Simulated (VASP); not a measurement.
Computed with PBEsol GGA, VASP's PBE PAW potentials (set 64) (plane waves; VASP). For the alloy's cell: Run with 400 eV cut-off, 5×5×5 Γ-centred mesh, tetrahedra with Blöchl corrections, potentials In_d P Ga_d.

```
end member         E (eV/atom)  V (Å³/atom)  gap (eV)
-----------------  -----------  -----------  --------
GaP (zinc blende)      -4.9607        20.04      1.45
InP (zinc blende)      -4.5780        25.38      0.57
```

An ordered cell with a fraction 0.75 of the second end member relaxes to

GaIn$_{3}$P$_{4}$ has the cubic space group P-43m (No. 215), Pearson symbol cP8. Cell: a = b = c = 5.7647 Å, α = β = γ = 90.00°. In on 3d is coordinated by 4 P at 2.535 Å (tetrahedral). P on 4e sees 1 Ga at 2.385 Å and 3 In at 2.535 Å (tetrahedral). Ga on 1b has 4 P at 2.385 Å (tetrahedral). (Neighbours: up to the widest gap in distance over summed covalent radii, below 1.35, at either atom; cation-cation and far metal-metal contacts left out.)

Unless said otherwise, spin-orbit coupling is left out, though it shifts the bands of the heavy elements here.

Question: Estimate the mixing energy and the gap, and work out from the cell above how far the volume deviates from a linear mean.

Answer: Its energy is -4.6578 eV/atom, so the mixing energy is 16 meV/atom. The volume of 23.95 Å³/atom lies -0.4 % from the linear mean. The gap is 0.78 eV, direct at Γ as in InP. The linear mean of the table's gaps is 0.79 eV, but GaP's gap there is indirect (its direct gap at Γ is 1.83 eV), so this closeness doesn't mean that the direct gap bows little.
